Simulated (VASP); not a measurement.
# MgS (Niningerite): Mg into a neighbouring Mg vacancy, part 3 of 5

Wanted: the minimum-energy path in MgS (Niningerite) for this move: Mg into a neighbouring Mg vacancy. The start is a cell from a database of measured crystal structures.

VASP 6.6.1; PBEsol; plane waves and PAW (S, Mg).

So far. Step 2 (Relax the host): The run ended after 2 ionic steps, 0.002 eV below its first step, once forces and stress met EDIFFG = -0.02. Step 3 (Relax the start): The run ended after 7 ionic steps, 0.559 eV below its first step, once the forces on the free atoms met EDIFFG = -0.05.

## (4) Relax the end

The end state is relaxed in the same way, so that both ends share their errors.

This cell carries charge -2, set by NELECT and balanced by a uniform background.

File INCAR:

```
SYSTEM = Mg26S27
PREC = Normal
ENCUT = 280
EDIFF = 1E-05
NELM = 120
ISMEAR = 0
SIGMA = 0.05
LREAL = Auto
ALGO = Fast
GGA = PS
NELECT = 216
NBANDS = 150
LORBIT = 11
LWAVE = .FALSE.
LCHARG = .FALSE.
KPAR = 6
LASPH = .TRUE.
IBRION = 2
NSW = 60
ISIF = 2
EDIFFG = -0.05
POTIM = 0.4
MAXMIX = 40
ISYM = 0
```

File POSCAR:

```
Mg26S27
1.0
    0.0000000000      7.7690246511      7.7690246511
    7.7690246511      0.0000000000      7.7690246511
    7.7690246511      7.7690246511      0.0000000000
S Mg
27 26
Direct
    0.1675219478      0.1652021371      0.1681271625
    0.1686759508      0.1664598013      0.4985867008
    0.1686205590      0.1652512396      0.8364572312
    0.1671737218      0.4993063100      0.1658353001
    0.1667119758      0.5004025359      0.4998773895
    0.1691454074      0.4960416932      0.8329903278
    0.1706932157      0.8326980105      0.1642818969
    0.1650395781      0.8325605832      0.5020419652
    0.1626370703      0.8344300141      0.8396290021
    0.4991142853      0.1635499971      0.1677762944
    0.5007704553      0.1690530313      0.4980477450
    0.4953253623      0.1714486604      0.8310282391
    0.5037266085      0.4967061507      0.1657966278
    0.5002766114      0.5044303636      0.4969814106
    0.4965091766      0.5044505709      0.8340830892
    0.4992072306      0.8308679409      0.1673987594
    0.4959680797      0.8366030374      0.5015369366
    0.4982129597      0.8345043055      0.8334533415
    0.8323803648      0.1646062771      0.1672760637
    0.8332012307      0.1659396499      0.4995994928
    0.8338525996      0.1680864119      0.8320595265
    0.8327177670      0.4989042026      0.1669304525
    0.8330511962      0.5016176585      0.4970269208
    0.8343063078      0.4999518383      0.8304402815
    0.8297010190      0.8317673997      0.1692689553
    0.8313082000      0.8317225373      0.5026933342
    0.8299897862      0.8337777054      0.8348720212
   -0.0000921314      0.0006137516     -0.0003673096
    0.0036237748     -0.0051752144      0.6677081625
    0.0023216523      0.3300982996     -0.0007285509
   -0.0009321727      0.3341117149      0.3333912433
   -0.0004037651      0.3354843952      0.6651483041
   -0.0004154378      0.6672804110     -0.0018234202
   -0.0019779065      0.6664241663      0.3347215149
   -0.0043904848      0.6684033715      0.6665254918
    0.3315665890      0.0018388107     -0.0017370659
    0.3333832914     -0.0024049264      0.3355970242
    0.3314045514     -0.0043977873      0.6694531667
    0.3275043801      0.3372834533      0.0040303986
    0.3298832374      0.3322026003      0.3366808890
    0.3330482321      0.3324601262      0.6691537891
    0.3331515920      0.6645089117      0.0014328240
    0.3321568373      0.6661056663      0.3350228886
    0.3337079927      0.6640383853      0.6657112244
    0.6665698201      0.0021101869      0.0004677692
    0.6658239358     -0.0011729633      0.3348528573
    0.6677053599     -0.0018359298      0.6702223682
    0.6666070164      0.3321540114     -0.0003466728
    0.6673730043      0.3318780792      0.3329827512
    0.6652317891      0.3356020659      0.6681020634
    0.6669034517      0.6701285096     -0.0010110285
    0.6659691525      0.6664212903      0.3319499487
    0.6649654292      0.6682775588      0.6647604547
```

File KPOINTS:

```
Automatic mesh
0
Gamma
2 2 2
0 0 0
```

PAW data sets: S and Mg (PBE family, release 64).

The run is started by

```sh
> mpirun -np 6 vasp_std
```

The program printed:

```text
[... set-up lines as in an earlier step ...]
 entering main loop
       N       E                     dE             d eps       ncg     rms          rms(c)
DAV:   1     0.706279650385E+03    0.70628E+03   -0.59523E+04  2464   0.735E+02
DAV:   2    -0.166072846379E+03   -0.87235E+03   -0.83731E+03  3048   0.164E+02
DAV:   3    -0.239306625744E+03   -0.73234E+02   -0.72824E+02  2936   0.515E+01
DAV:   4    -0.240624643928E+03   -0.13180E+01   -0.13148E+01  2984   0.812E+00
DAV:   5    -0.240654974989E+03   -0.30331E-01   -0.30312E-01  2944   0.119E+00BRMIX: very serious problems
 the old and the new charge density differ
 old charge density:   214.00000 new  215.99998
BRMIX: very serious problems
 the old and the new charge density differ
 old charge density:   214.00000 new  215.99998
BRMIX: very serious problems
 the old and the new charge density differ
 old charge density:   214.00000 new  215.99998
BRMIX: very serious problems
 the old and the new charge density differ
 old charge density:   214.00000 new  215.99998
BRMIX: very serious problems
 the old and the new charge density differ
 old charge density:   214.00000 new  215.99998
BRMIX: very serious problems
 the old and the new charge density differ
 old charge density:   214.00000 new  215.99998
    0.226E+01
RMM:   6    -0.230781356311E+03    0.98736E+01   -0.18268E+01  2400   0.625E+00    0.159E+01
RMM:   7    -0.229835363633E+03    0.94599E+00   -0.12980E+01  2400   0.529E+00    0.931E+00
RMM:   8    -0.229819891993E+03    0.15472E-01   -0.31622E+00  2400   0.286E+00    0.492E+00
RMM:   9    -0.229633539931E+03    0.18635E+00   -0.49826E-01  2400   0.121E+00    0.694E-01
RMM:  10    -0.229640181513E+03   -0.66416E-02   -0.89930E-02  2403   0.504E-01    0.286E-01
RMM:  11    -0.229641057036E+03   -0.87552E-03   -0.98688E-03  2425   0.202E-01    0.146E-01
RMM:  12    -0.229641503359E+03   -0.44632E-03   -0.32625E-03  2629   0.950E-02    0.148E-01
RMM:  13    -0.229641404077E+03    0.99281E-04   -0.88281E-04  2417   0.508E-02    0.506E-02
RMM:  14    -0.229641424977E+03   -0.20899E-04   -0.31565E-04  2407   0.304E-02    0.174E-02
RMM:  15    -0.229641425531E+03   -0.55422E-06   -0.46395E-05  1915   0.131E-02
   1 F= -.22964143E+03 E0= -.22964143E+03  d E =-.229641E+03
 curvature:   0.00 expect dE= 0.000E+00 dE for cont linesearch  0.000E+00
 trial: gam= 0.00000 g(F)=  0.508E+00 g(S)=  0.000E+00 ort = 0.000E+00 (trialstep = 0.100E+01)
 search vector abs. value=  0.508E+00
 bond charge predicted
       N       E                     dE             d eps       ncg     rms          rms(c)
DAV:   1    -0.230020425084E+03   -0.37900E+00   -0.81747E+00  2808   0.506E+00    0.225E+00
RMM:   2    -0.230239977766E+03   -0.21955E+00   -0.11310E+00  2400   0.184E+00    0.487E+00
RMM:   3    -0.230060600330E+03    0.17938E+00   -0.82371E-01  2400   0.143E+00    0.985E-01
RMM:   4    -0.230043040411E+03    0.17560E-01   -0.10513E-01  2400   0.586E-01    0.979E-01
RMM:   5    -0.230040093383E+03    0.29470E-02   -0.36402E-02  2407   0.292E-01    0.341E-01
RMM:   6    -0.230040713768E+03   -0.62038E-03   -0.87005E-03  2492   0.146E-01    0.295E-01
RMM:   7    -0.230040923609E+03   -0.20984E-03   -0.52550E-03  2400   0.107E-01    0.167E-01
RMM:   8    -0.230040684495E+03    0.23911E-03   -0.86617E-04  2400   0.518E-02    0.698E-02
RMM:   9    -0.230040704481E+03   -0.19986E-04   -0.28418E-04  2430   0.263E-02    0.475E-02
RMM:  10    -0.230040682983E+03    0.21499E-04   -0.63612E-05  2219   0.145E-02    0.275E-02
RMM:  11    -0.230040689880E+03   -0.68976E-05   -0.14039E-04  2231   0.156E-02    0.316E-02
RMM:  12    -0.230040687545E+03    0.23354E-05   -0.13151E-05  1616   0.665E-03
   2 F= -.23004069E+03 E0= -.23004069E+03  d E =-.399262E+00
[...]
3 F= -.23022359E+03 E0= -.23022359E+03  d E =-.582159E+00
[...]
4 F= -.23022408E+03 E0= -.23022408E+03  d E =-.582650E+00
[...]
5 F= -.23027078E+03 E0= -.23027078E+03  d E =-.467044E-01
[...]
6 F= -.23030651E+03 E0= -.23030651E+03  d E =-.824319E-01
[...]
7 F= -.23030681E+03 E0= -.23030681E+03  d E =-.827375E-01
 curvature:  -2.02 expect dE=-0.714E-02 dE for cont linesearch -0.325E-05
 trial: gam= 0.08511 g(F)=  0.354E-02 g(S)=  0.000E+00 ort =-0.281E-03 (trialstep = 0.174E+01)
 search vector abs. value=  0.385E-02
 bond charge predicted
       N       E                     dE             d eps       ncg     rms          rms(c)
DAV:   1    -0.230310384598E+03   -0.35730E-02   -0.26257E-01  2778   0.956E-01    0.417E-01
RMM:   2    -0.230315430112E+03   -0.50455E-02   -0.30196E-02  2400   0.322E-01    0.115E+00
RMM:   3    -0.230312729332E+03    0.27008E-02   -0.18093E-02  2400   0.211E-01    0.528E-01
RMM:   4    -0.230311973250E+03    0.75608E-03   -0.19974E-03  2400   0.908E-02    0.282E-01
RMM:   5    -0.230311871190E+03    0.10206E-03   -0.80235E-04  2400   0.516E-02    0.186E-01
RMM:   6    -0.230311686274E+03    0.18492E-03   -0.30846E-04  2400   0.313E-02    0.972E-02
RMM:   7    -0.230311660234E+03    0.26040E-04   -0.42721E-04  2424   0.270E-02    0.461E-02
RMM:   8    -0.230311662160E+03   -0.19258E-05   -0.70837E-05  2185   0.145E-02
   8 F= -.23031166E+03 E0= -.23031166E+03  d E =-.484935E-02
 trial-energy change:   -0.004849  1 .order   -0.004842   -0.006113   -0.003571
 step:   4.1777(harm=  4.1777)  dis= 0.01363  next Energy=  -230.314164 (dE=-0.735E-02)
 reached required accuracy - stopping structural energy minimisation
```

The job ended after 7.7 min (6 MPI ranks of Intel Xeon Platinum 8259CL at 2.50GHz (Skylake/Cascade Lake), shared host; peak memory 3.5 GiB; 46 min of CPU time).

From OUTCAR (step 4):

```text
NELECT = 216

 ion  position               nearest neighbor table
   1  0.168  0.165  0.168-  39 2.58  36 2.59  37 2.59  30 2.60  31 2.60
   2  0.169  0.166  0.499-  40 2.54  37 2.58  38 2.59  31 2.60  32 2.61  29 2.62
   3  0.169  0.165  0.836-  36 2.52  30 2.55  41 2.58  28 2.59  38 2.62  32 2.64
   4  0.167  0.499  0.166-  39 2.52  42 2.57  31 2.59  40 2.59  33 2.60  34 2.61
   5  0.167  0.500  0.500-  43 2.57  40 2.57  32 2.58  34 2.59  35 2.60  41 2.61
   6  0.169  0.496  0.833-  41 2.54  39 2.56  44 2.58  30 2.59  33 2.61  35 2.64
   7  0.171  0.833  0.164-  36 2.56  42 2.57  43 2.58  28 2.61  34 2.63
   8  0.165  0.833  0.502-  29 2.55  44 2.58  37 2.59  43 2.59  35 2.59
   9  0.163  0.834  0.840-  28 2.53  38 2.56  33 2.57  29 2.57  42 2.58  44 2.68
  10  0.499  0.164  0.168-  45 2.55  37 2.58  46 2.59  39 2.61  48 2.61  40 2.62
  11  0.501  0.169  0.498-  49 2.56  40 2.58  46 2.59  41 2.60  47 2.63  38 2.66
  12  0.495  0.171  0.831-  41 2.52  36 2.59  50 2.60  47 2.60  39 2.63  45 2.65
  13  0.504  0.497  0.166-  48 2.57  49 2.57  42 2.60  51 2.62  40 2.63  43 2.63
  14  0.500  0.504  0.497-  52 2.55  44 2.55  43 2.56  50 2.61  49 2.62  41 2.64
  15  0.497  0.504  0.834-  42 2.54  44 2.57  53 2.58  50 2.60  48 2.61  39 2.61
  16  0.499  0.831  0.167-  51 2.56  52 2.57  43 2.58  37 2.60  36 2.62  45 2.63
  17  0.496  0.837  0.502-  38 2.54  37 2.55  46 2.58  53 2.58  44 2.60  52 2.64
  18  0.498  0.835  0.833-  38 2.57  36 2.58  47 2.59  51 2.60  53 2.60  42 2.60
  19  0.832  0.165  0.167-  28 2.58  46 2.58  49 2.59  48 2.59  30 2.61
  20  0.833  0.166  0.500-  49 2.58  47 2.59  31 2.60  50 2.63  29 2.63
  21  0.834  0.168  0.832-  48 2.58  50 2.58  32 2.59  45 2.59  28 2.59  29 2.62
  22  0.833  0.499  0.167-  49 2.58  52 2.58  31 2.59  51 2.59  33 2.60  30 2.61
  23  0.833  0.502  0.497-  34 2.56  31 2.57  52 2.58  50 2.59  53 2.60  32 2.60
  24  0.834  0.500  0.830-  32 2.56  35 2.56  53 2.60  48 2.61  30 2.62  51 2.63
  25  0.830  0.832  0.169-  52 2.56  45 2.58  46 2.58  34 2.59  33 2.61  28 2.63
  26  0.831  0.832  0.503-  35 2.55  53 2.56  34 2.59  46 2.59  47 2.59
  27  0.830  0.834  0.835-  51 2.54  47 2.54  33 2.59  35 2.59  45 2.59  29 2.60
  28  1.000  0.001  1.000-   9 2.53  19 2.58   3 2.59  21 2.59   7 2.61  25 2.63  30 3.63  38 3.64
                            36 3.64  45 3.65  48 3.65
  29  0.004  0.995  0.668-   8 2.55   9 2.57  27 2.60   2 2.62  21 2.62  20 2.63  33 3.61  38 3.62
                            44 3.63  37 3.64  35 3.64
  30  0.002  0.330  0.999-   3 2.55   6 2.59   1 2.60  19 2.61  22 2.61  24 2.62  36 3.61  41 3.63
                            28 3.63  39 3.64  32 3.66
  31  0.999  0.334  0.333-  23 2.57  22 2.59   4 2.59  20 2.60   1 2.60   2 2.60  39 3.61  40 3.64
                            34 3.65  52 3.66  32 3.66
  32  1.000  0.335  0.665-  24 2.56   5 2.58  21 2.59  23 2.60   2 2.61   3 2.64  40 3.62  34 3.63
                            35 3.64  31 3.66  30 3.66  50 3.66
  33  1.000  0.667  0.998-   9 2.57  27 2.59   4 2.60  22 2.60  25 2.61   6 2.61  39 3.61  29 3.61
                            51 3.64
[...]
30 3.63
  42  0.333  0.665  0.001-  15 2.54   7 2.57   4 2.57   9 2.58  13 2.60  18 2.60  39 3.61  38 3.64

 Found      8 irreducible k-points:

 E-fermi :   4.0220

 k-point     1 :       0.0000    0.0000    0.0000
  band No.  band energies     occupation
    ...
    104       3.5922      2.00000
    105       3.5954      2.00000
    106       3.7307      2.00000
    107       3.7318      2.00000
    108       3.7327      2.00000
    109       7.3244      0.00000
    110       7.4454      0.00000
    111       7.4465      0.00000
    112       7.4474      0.00000
    113       7.5098      0.00000
    ...

 k-point     2 :       0.5000    0.0000    0.0000
  band No.  band energies     occupation
    ...
    104       3.2749      2.00000
    105       3.5658      2.00000
    106       3.5686      2.00000
    107       3.5948      2.00000
    108       3.5994      2.00000
    109       7.2175      0.00000
    110       7.2814      0.00000
    111       7.2818      0.00000
    112       7.2846      0.00000
    113       7.2859      0.00000
    ...

  Total       13.9853418     13.9550826     13.9282227      0.0271674      0.0285944     -0.0040312
  in kB       23.8920918     23.8403979     23.7945114      0.0464119      0.0488498     -0.0068867
  external PRESSURE =      23.8423337 kB  Pullay stress =       0.0000000 kB

 POSITION                                       TOTAL-FORCE (eV/Angst)
 -----------------------------------------------------------------------------------
      2.59264      2.59225      2.65477         0.000220     -0.012728      0.032809
      5.19257      5.19107      2.59267        -0.015175     -0.013122     -0.005615
      7.75710      7.75626      2.59671         0.017299      0.010106     -0.010549
      5.20590      2.59081      5.15304        -0.033642     -0.011614      0.018022
      7.75960      5.18810      5.16871         0.008414     -0.013740     -0.015712
     10.35943      7.74642      5.15267         0.001011      0.025317      0.015730
      7.69330      2.59301      7.76404        -0.022468     -0.020023      0.015953
     10.35849      5.25517      7.75465         0.010825      0.018406      0.013406
     12.97393      7.75382      7.75361        -0.035991      0.015730      0.025542
      2.59349      5.19318      5.15494         0.002789     -0.007198      0.013363
      5.19313      7.76043      5.16445        -0.007844     -0.001017     -0.004612
      7.76693     10.35654      5.16588        -0.008068     -0.015119     -0.007869
      5.18746      5.20288      7.76350         0.010940     -0.033098      0.000098
      7.74744      7.74694      7.77112         0.024115      0.020937     -0.015604
     10.36626     10.35220      7.76557        -0.013769      0.010035     -0.012530
      7.75910      5.18088     10.36412        -0.002737      0.020324     -0.002209
     10.36492      7.74320     10.36388        -0.017140      0.028351     -0.007996
     12.97100     10.35745     10.37575        -0.019640     -0.003395     -0.033563
      2.58387      7.69374      7.75985         0.010230     -0.026598      0.001793
      5.26340     10.36141      7.76348        -0.006696     -0.001439      0.006594
      7.75213     12.95980      7.77072         0.020008      0.007044     -0.012358
      5.17509      7.75457     10.36256         0.045930      0.011220     -0.004296
      7.75195     10.34855     10.37430         0.024035      0.011795     -0.013625
     10.35617     12.96074     10.36968         0.000318     -0.016205     -0.011925
      7.76345      7.75337     12.92823        -0.004193      0.004211      0.017973
     10.36531     10.35104     12.86504        -0.006430      0.022025     -0.028964
     12.96865     12.95466     12.93281        -0.031599     -0.001795      0.004205
      7.82486      7.82481     15.52909        -0.004867      0.000971      0.011003
     12.89383      5.13228      7.76471        -0.005957     -0.025664     -0.009831
      2.58173      0.05665      2.52536         0.005815     -0.005918     -0.000042
      5.12715     10.35704     10.29448        -0.007058      0.004192      0.008269
      7.77613     12.93360     10.35271         0.005342      0.005410     -0.010909
     12.93941      7.77340      5.17736         0.010470      0.010007      0.003462
      7.82918     10.35203     13.00115         0.012664      0.012955      0.000595
     10.36376     12.88620     12.98733        -0.002558     -0.000455      0.028876
      0.05700      2.58773      2.53704         0.005370     -0.007853     -0.020875
     10.35717      5.12668     10.29008         0.009257     -0.018704      0.004547
     12.94578      7.77832     10.33668        -0.014132     -0.003355      0.019544
[...]
-----------------------------------------------------------------------------------
    total drift:                                0.011558     -0.013410     -0.016036

  FREE ENERGIE OF THE ION-ELECTRON SYSTEM (eV)
  ---------------------------------------------------
  free  energy   TOTEN  =      -230.3116621602 eV

  energy  without entropy=     -230.3116621602  energy(sigma->0) =     -230.31166216

 total charge
# of ion       s       p       d       tot
------------------------------------------
    1        1.310   2.507   0.000   3.817
    2        1.310   2.507   0.000   3.818
    3        1.310   2.507   0.000   3.817
    4        1.311   2.502   0.000   3.812
    5        1.310   2.507   0.000   3.818
    6        1.311   2.502   0.000   3.812
    7        1.310   2.507   0.000   3.817
    8        1.310   2.507   0.000   3.817
    9        1.310   2.502   0.000   3.813
   10        1.310   2.502   0.000   3.813
   11        1.310   2.507   0.000   3.818
   12        1.310   2.502   0.000   3.813
   13        1.311   2.502   0.000   3.812
   14        1.311   2.502   0.000   3.812
   15        1.311   2.494   0.000   3.805
   16        1.310   2.507   0.000   3.817
   17        1.311   2.502   0.000   3.813
   18        1.311   2.502   0.000   3.813
   19        1.310   2.507   0.000   3.817
   20        1.310   2.508   0.000   3.818
   21        1.311   2.502   0.000   3.813
   22        1.310   2.507   0.000   3.818
   23        1.311   2.502   0.000   3.813
   24        1.310   2.502   0.000   3.813
   25        1.310   2.507   0.000   3.818
   26        1.310   2.506   0.000   3.816
   27        1.310   2.507   0.000   3.817
   28        0.141   0.136   0.042   0.319
   29        0.141   0.136   0.042   0.319
   30        0.141   0.136   0.042   0.319
   31        0.141   0.136   0.042   0.319
   32        0.142   0.137   0.042   0.320
   33        0.142   0.137   0.042   0.320
   34        0.141   0.136   0.042   0.319
   35        0.141   0.135   0.042   0.318
   36        0.141   0.136   0.042   0.319
   37        0.141   0.136   0.042   0.319
[...]
--------------------------------------------------
tot         39.078  71.178   1.093 111.348

[... 6 parts as in an earlier step ...]

[... 5 further parts left out ...]
```

Step by step:

| step | energy less that of the first step (eV) | largest force (eV/Å) |
| --- | --- | --- |
| 1 | 0.0000 | 0.8084 |
| 2 | -0.3993 | 0.5253 |
| 3 | -0.5822 | 0.2754 |
| 4 | -0.5826 | 0.2487 |
| 5 | -0.6294 | 0.1821 |
| 6 | -0.6651 | 0.0858 |
| 7 | -0.6654 | 0.0855 |
| 8 | -0.6702 | 0.0475 |

The atoms that moved most (Å):

| atom | dx | dy | dz | length |
| --- | --- | --- | --- | --- |
| S20 | 0.093 | 0.007 | 0.001 | 0.093 |
| Mg47 | -0.055 | -0.037 | 0.058 | 0.088 |
| Mg34 | 0.051 | -0.002 | 0.070 | 0.087 |
| Mg37 | 0.000 | -0.071 | -0.050 | 0.087 |
| Mg29 | -0.022 | -0.083 | 0.008 | 0.087 |
| Mg31 | -0.059 | 0.005 | -0.063 | 0.086 |
| Mg36 | 0.056 | 0.025 | -0.053 | 0.081 |
| Mg28 | 0.054 | 0.059 | -0.013 | 0.081 |

This step gave:

```
electronic cycles              : 72
free energy (TOTEN)            : -230.3117 eV
Fermi energy                   : 4.022 eV
gap on the k-mesh              : 2.722 eV
least direct gap on the k-mesh : 2.750 eV
```

The run ended after 8 ionic steps, 0.670 eV below its first step, once the forces on the free atoms met EDIFFG = -0.05.

(Part 3 of 5 ends here.)

[Lines on the potential files, build, host, timing and source positions are cut from VASP's logs without a mark.]

[Logs are printed without paths, hosts, clocks, repeated set-up lines and the standing remarks that a program may print on its own settings, such as how far it seeks lower states.]

[Hosts, paths, dates, database ids (printed as entryN), source tags and the programs' standing remarks are cut or masked in the printed files.]

[Runs that stopped without an error message from VASP are left out.]
